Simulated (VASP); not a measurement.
# Ge5Br in VASP: work function with LDA

Aim: the work function of Ge5Br with LDA.

Everything below comes from runs of VASP 6.6.1. Logs are shortened: lines on timing, memory, paths and dates and some standing lists are left out, and cuts for length are marked.

### 1 Starting point

The cell holds a slab with vacuum, 12 atoms: a = 3.978 Å, b = 3.978 Å, c = 32.484 Å, α = 90.00°, β = 90.00°, γ = 120.00°.

The cell was built by a generator and needn't be a form met in nature.

### 2 Work function, LDA

The input, INCAR:

```
ALGO = Fast ; DIPOL = 0.5 0.5 0.500
EDIFF = 1E-7 ; ENCUT = 520
IDIPOL = 3 ; ISIF = 2
ISMEAR = 0 ; KPAR = 4
LASPH = T ; LCHARG = T
LDIPOL = T ; LREAL = F
LVACPOTAV = T ; LVHAR = T
LWAVE = F ; NELM = 60
PREC = Accurate ; SIGMA = 0.03
```

The input, KPOINTS:

```
k-points
0
Gamma
  8 8 1
```

The input, POSCAR:

```
Ge5Br                                   
1.0
    3.9780696000      0.0000000000      0.0000000000
   -1.9890348500      3.4451093100      0.0000000000
    0.0000000000      0.0000000000     32.4843058500
  Ge              Br            
    10     2
Direct
     0.0000000000000000    0.0000000000000000    0.2885857051848673
     0.6666669999999968    0.3333330000000032    0.3124766918098431
     0.6666669999999968    0.3333330000000032    0.3875425224654100
     0.3333330000000032    0.6666669999999968    0.4125821596849124
     0.3333330000000032    0.6666669999999968    0.4875269210949538
     0.0000000000000000    0.0000000000000000    0.5124730789050463
     0.0000000000000000    0.0000000000000000    0.5874208903150915
     0.6666669999999968    0.3333330000000032    0.6124605275345866
     0.6666669999999968    0.3333330000000032    0.6875233081901569
     0.3333330000000032    0.6666669999999968    0.7114142948151329
     0.3333330000000032    0.6666669999999968    0.7822053880721274
     0.0000000000000000    0.0000000000000000    0.2177946119278727
```

Potentials or basis: VASP PAW LDA potentials, release 64 (Ge_d, Br).

Run with:

```
cat potpaw_LDA.64/Ge_d/POTCAR potpaw_LDA.64/Br/POTCAR > POTCAR
mpirun -np 4 vasp_std > vasp.out
```

OUTCAR:

```text
EDIFF = 1E-7
   ENCUT = 520
   ISIF = 2
   ISMEAR = 0
   LASPH = T
   LREAL = F
   NELM = 60
   PREC = Accurate

 ion  position               nearest neighbor table
   1  0.000  0.000  0.289-  12 2.30   2 2.42   2 2.42   2 2.42
   2  0.667  0.333  0.312-   1 2.42   1 2.42   1 2.42   3 2.44
   3  0.667  0.333  0.388-   4 2.44   4 2.44   4 2.44   2 2.44
   4  0.333  0.667  0.413-   5 2.43   3 2.44   3 2.44   3 2.44
   5  0.333  0.667  0.488-   4 2.43   6 2.44   6 2.44   6 2.44
   6  0.000  0.000  0.512-   7 2.43   5 2.44   5 2.44   5 2.44
   7  0.000  0.000  0.587-   6 2.43   8 2.44   8 2.44   8 2.44
   8  0.667  0.333  0.612-   7 2.44   7 2.44   7 2.44   9 2.44
   9  0.667  0.333  0.688-  10 2.42  10 2.42  10 2.42   8 2.44
  10  0.333  0.667  0.711-  11 2.30   9 2.42   9 2.42   9 2.42
  11  0.333  0.667  0.782-  10 2.30
  12  0.000  0.000  0.218-   1 2.30

  LATTYP: Found a hexagonal cell.
 ALAT       =     3.9780696000
 C/A-ratio  =     8.1658465327

  Lattice vectors:

 A1 = (   3.9780696000,   0.0000000000,   0.0000000000)
 A2 = (  -1.9890348500,   3.4451093100,   0.0000000000)
 A3 = (   0.0000000000,   0.0000000000,  32.4843058500)

Analysis of symmetry for initial positions (statically):
=====================================================================
 Subroutine PRICEL returns:
 Original cell was already a primitive cell.

 Routine SETGRP: Setting up the symmetry group for a
 hexagonal supercell.

 Subroutine GETGRP returns: Found 12 space group operations
 (whereof  6 operations were pure point group operations)
 out of a pool of 24 trial point group operations.

The static configuration has the point symmetry C_3v.
 The point group associated with its full space group is D_3d.

Analysis of symmetry for dynamics (positions and initial velocities):
=====================================================================
 Subroutine PRICEL returns:
 Original cell was already a primitive cell.

 Routine SETGRP: Setting up the symmetry group for a
 hexagonal supercell.

 Subroutine GETGRP returns: Found 12 space group operations
 (whereof  6 operations were pure point group operations)
 out of a pool of 24 trial point group operations.

The dynamic configuration has the point symmetry C_3v.
 The point group associated with its full space group is D_3d.

 Subroutine INISYM returns: Found 12 space group operations
 (whereof  6 operations are pure point group operations),
 and found     1 'primitive' translations

----------------------------------------------------------------------------------------

                                     Primitive cell

  volume of cell :     445.1937

  direct lattice vectors                    reciprocal lattice vectors
     3.978069600  0.000000000  0.000000000     0.251378206  0.145133280  0.000000000
    -1.989034850  3.445109310  0.000000000     0.000000000  0.290266552  0.000000000
     0.000000000  0.000000000 32.484305850     0.000000000  0.000000000  0.030784096

  length of vectors
     3.978069600  3.978069606 32.484305850     0.290266552  0.290266552  0.030784096

  position of ions in fractional coordinates (direct lattice)
     0.000000000  0.000000000  0.288585705
     0.666667000  0.333333000  0.312476692
     0.666667000  0.333333000  0.387542522
     0.333333000  0.666667000  0.412582160
     0.333333000  0.666667000  0.487526921
     0.000000000  0.000000000  0.512473079
     0.000000000  0.000000000  0.587420890
     0.666667000  0.333333000  0.612460528
     0.666667000  0.333333000  0.687523308
     0.333333000  0.666667000  0.711414295
     0.333333000  0.666667000  0.782205388
     0.000000000  0.000000000  0.217794612

  ion indices of the primitive-cell ions
   primitive index   ion index
                 1           1
                 2           2
                 3           3
                 4           4
                 5           5
                 6           6
                 7           7
                 8           8
                 9           9
                10          10
                11          11
                12          12

----------------------------------------------------------------------------------------

 KPOINTS: k-points

Automatic generation of k-mesh.
 Grid dimensions read from file:
 generate k-points for:    8    8    1

 Generating k-lattice:

  Cartesian coordinates                     Fractional coordinates (reciprocal lattice)
     0.031422276  0.018141660  0.000000000     0.125000000  0.000000000  0.000000000
     0.000000000  0.036283319  0.000000000     0.000000000  0.125000000  0.000000000
     0.000000000  0.000000000  0.030784096     0.000000000  0.000000000  1.000000000

  Length of vectors
     0.036283319  0.036283319  0.030784096

  Shift w.r.t. Gamma in fractional coordinates (k-lattice)
     0.000000000  0.000000000  0.000000000

 Subroutine IBZKPT returns following result:
 ===========================================

 Found     10 irreducible k-points:

 Following reciprocal coordinates:
            Coordinates               Weight
  0.000000  0.000000  0.000000      1.000000
  0.125000 -0.000000  0.000000      6.000000
  0.250000 -0.000000  0.000000      6.000000
  0.375000 -0.000000  0.000000      6.000000
  0.500000 -0.000000  0.000000      3.000000
  0.125000  0.125000  0.000000      6.000000
  0.250000  0.125000  0.000000     12.000000
  0.375000  0.125000  0.000000     12.000000
  0.250000  0.250000  0.000000      6.000000
  0.375000  0.250000  0.000000      6.000000
   k-points           NKPTS =     10   k-points in BZ     NKDIM =     10   number of bands    NBANDS=     92
   number of dos      NEDOS =    301   number of ions     NIONS =     12
   total plane-waves  NPLWV = 225000
   dimension x,y,z NGX =    30 NGY =   30 NGZ =  250
   dimension x,y,z NGXF=    60 NGYF=   60 NGZF=  500
   ions per type =              10   2
   NGX,Y,Z   is equivalent  to a cutoff of  12.54, 12.54, 12.79 a.u.
   NGXF,Y,Z  is equivalent  to a cutoff of  25.07, 25.07, 25.59 a.u.
 SYSTEM =  unknown system
   PREC   = accura    normal or accurate (medium, high low for compatibility)
   ISTART =      0    job   : 0-new  1-cont  2-samecut
   ICHARG =      2    charge: 1-file 2-atom 10-const
   ISPIN  =      1    spin polarized calculation?
   LNONCOLLINEAR =      F non collinear calculations
   LSORBIT =      F    spin-orbit coupling
   LASPH  =      T    aspherical Exc in radial PAW
   ENCUT  =  520.0 eV  38.22 Ry    6.18 a.u.   7.40  7.40 60.40*2*pi/ulx,y,z
   NELM   =     60;   NELMIN=  2; NELMDL= -5     # of ELM steps
   EDIFF  = 0.1E-06   stopping-criterion for ELM
   LREAL  =      F    real-space projection
   EDIFFG = 0.1E-05   stopping-criterion for IOM
   NSW    =      0    number of steps for IOM
   IBRION =     -1    ionic relax: 0-MD 1-quasi-New 2-CG
   NFREE  =      0    steps in history (QN), initial steepest desc. (CG)
   ISIF   =      2    stress and relaxation
   ISYM   =      2    0-nonsym 1-usesym 2-fastsym
   POTIM  = 0.5000    time-step for ionic-motion
   TEBEG  =    0.0;   TEEND  =   0.0 temperature during run
   PSTRESS=    0.0 pullay stress
   NELECT =     154.0000    total number of electrons
   NUPDOWN=      -1.0000    fix difference up-down
   EMIN   =  10.00;   EMAX   =-10.00  energy-range for DOS
   EFERMI =   0.00;   METHOD = LEGACY
   ISMEAR =     0;   SIGMA  =   0.03  broadening in eV -4-tet -1-fermi 0-gaus
   EFERMI_NEDOS =   21; number of points for ismear=-14 and -15
   IALGO  =     68    algorithm
   IMIX   =      4    mixing-type and parameters
     AMIX     =   0.40;   BMIX     =  1.00
     AMIX_MAG =   1.60;   BMIX_MAG =  1.00
  volume/ion in A,a.u.               =      37.10       250.36
  Fermi-wavevector in a.u.,A,eV,Ry     =   1.149208  2.171689 17.968938  1.320680
  Thomas-Fermi vector in A             =   2.285879
   LORBIT       =      0    0 simple, 1 ext, 2 COOP (PROOUT), +10 PAW based schemes
   GGA     = CA    functional components
   LHFCALC =     F    Hartree Fock is set to
   AEXX    =    0.0000 exact exchange contribution
   IVDW    =     0    specifies the selected vdW correction
   LEPSILON=     F    determine dielectric tensor
   LRPA    =     F    only Hartree local field effects (RPA)
 non-spin polarized calculation
 RMM-DIIS sequential band-by-band and
 Gauss-broadening in eV      SIGMA  =   0.03
  energy-cutoff  :      520.00
  volume of cell :      445.19
 maximum number of plane-waves:     12091
 NGX is ok and might be reduce to    30
   NGX = 15   NGY = 15   NGZ =121

 number of electron     154.0000130 magnetization

 dipolmoment           0.000000      0.000000     -0.001111 electrons x Angstroem

 Free energy of the ion-electron system (eV)
  ---------------------------------------------------
  ext. energy  EPLUGINS =         0.00000000
  ---------------------------------------------------
  free energy    TOTEN  =       -57.26661404 eV

  energy without entropy =      -57.26661393  energy(sigma->0) =      -57.26661399

 E-fermi :   0.6425     XC(G=0):  -6.7056

 val. band max:        0.5516421828   @ k =   0.0000   0.0000   0.0000
 cond. band min:       0.7299656367   @ k =   0.0000   0.0000   0.0000
 fundamental gap:      0.1783234539
 Fermi energy:         0.6424658573

 k-point     1 :       0.0000    0.0000    0.0000
  band No.  band energies     occupation
      1     -24.5453      2.00000
      2     -24.5395      2.00000
      3     -24.5395      2.00000
      4     -24.5307      2.00000
      5     -24.5249      2.00000
      6     -24.5249      2.00000
[... 81 lines left out ...]
     88       3.8246      0.00000
     89       4.2056      0.00000

 k-point     2 :       0.1250   -0.0000    0.0000
  band No.  band energies     occupation
      1     -24.5531      2.00000
      2     -24.5418      2.00000
      3     -24.5385      2.00000
      4     -24.5351      2.00000
      5     -24.5271      2.00000
      6     -24.5205      2.00000
[... 725 lines left out ...]
     88       4.9951      0.00000
     89       5.3098      0.00000

 k-point    10 :       0.3750    0.2500    0.0000
  band No.  band energies     occupation
      1     -24.5663      2.00000
      2     -24.5607      2.00000
      3     -24.5516      2.00000
      4     -24.5460      2.00000
      5     -24.5281      2.00000
      6     -24.5137      2.00000
[... 81 lines left out ...]
     88       5.4878      0.00000
     89       5.4996      0.00000
 [bands above 89 left out]

------------------------ aborting loop because EDIFF is reached ----------------------------------------

  FORCE on cell =-STRESS in cart. coord.  units (eV):
  Direction    XX          YY          ZZ          XY          YZ          ZX
  --------------------------------------------------------------------------------------
  -------------------------------------------------------------------------------------
  Total        0.5743344      0.5743344     -0.1857299     -0.0000000      0.0000000     -0.0000000
  in kB        2.0669332      2.0669332     -0.6684106     -0.0000000      0.0000000     -0.0000000
  external PRESSURE =       1.1551519 kB  Pullay stress =       0.0000000 kB

 VOLUME and BASIS-vectors are now :
 -----------------------------------------------------------------------------
  energy-cutoff  :      520.00
  volume of cell :      445.19
      direct lattice vectors                 reciprocal lattice vectors
     3.978069600  0.000000000  0.000000000     0.251378206  0.145133280  0.000000000
    -1.989034850  3.445109310  0.000000000     0.000000000  0.290266552  0.000000000
     0.000000000  0.000000000 32.484305850     0.000000000  0.000000000  0.030784096

 POSITION                                       TOTAL-FORCE (eV/Angst)
 -----------------------------------------------------------------------------------
      0.00000      0.00000      9.37451        -0.000000     -0.000000     -0.000600
      1.98904      1.14837     10.15059        -0.000000      0.000000      0.000442
      1.98904      1.14837     12.58905        -0.000000     -0.000000     -0.006983
     -0.00000      2.29674     13.40245         0.000000     -0.000000      0.005637
     -0.00000      2.29674     15.83697        -0.000000      0.000000      0.004386
      0.00000      0.00000     16.64733         0.000000     -0.000000     -0.004386
      0.00000      0.00000     19.08196        -0.000000      0.000000     -0.005637
      1.98904      1.14837     19.89536         0.000000      0.000000      0.006983
      1.98904      1.14837     22.33372         0.000000      0.000000     -0.000442
     -0.00000      2.29674     23.10980         0.000000      0.000000      0.000600
     -0.00000      2.29674     25.40940        -0.000000      0.000000     -0.004627
      0.00000      0.00000      7.07491         0.000000      0.000000      0.004627
 -----------------------------------------------------------------------------------
    total drift:                                0.000422     -0.000244     -0.234420

  FREE ENERGIE OF THE ION-ELECTRON SYSTEM (eV)
  ---------------------------------------------------
  free  energy   TOTEN  =       -57.2666140395 eV

  energy  without entropy=      -57.2666139308  energy(sigma->0) =      -57.26661399

 vacuum level on the upper side and lower side of the slab         6.085         6.100
```

It took 4.1 min on 4 MPI ranks of Intel Xeon Platinum 8559C (Emerald Rapids), shared host; peak memory 0.52 GiB.

Results:

```yaml
Free_energy: -57.2666 eV
Largest_force: 0.007 eV/Å
Band_gap_on_the_k_mesh: 0.18 eV, direct
Ionisation_potential_of_the_upper_face: 5.53 eV
```

Forces in eV/Å, atoms in the order of the input:
```
Ge   0.000  0.000 -0.001
Ge   0.000  0.000  0.000
Ge   0.000  0.000 -0.007
Ge   0.000  0.000  0.006
Ge   0.000  0.000  0.004
Ge   0.000  0.000 -0.004
Ge   0.000  0.000 -0.006
Ge   0.000  0.000  0.007
Ge   0.000  0.000  0.000
Ge   0.000  0.000  0.001
Br   0.000  0.000 -0.005
Br   0.000  0.000  0.005
```

Expect the measured gap to be larger: semilocal functionals such as LDA lack the derivative discontinuity.
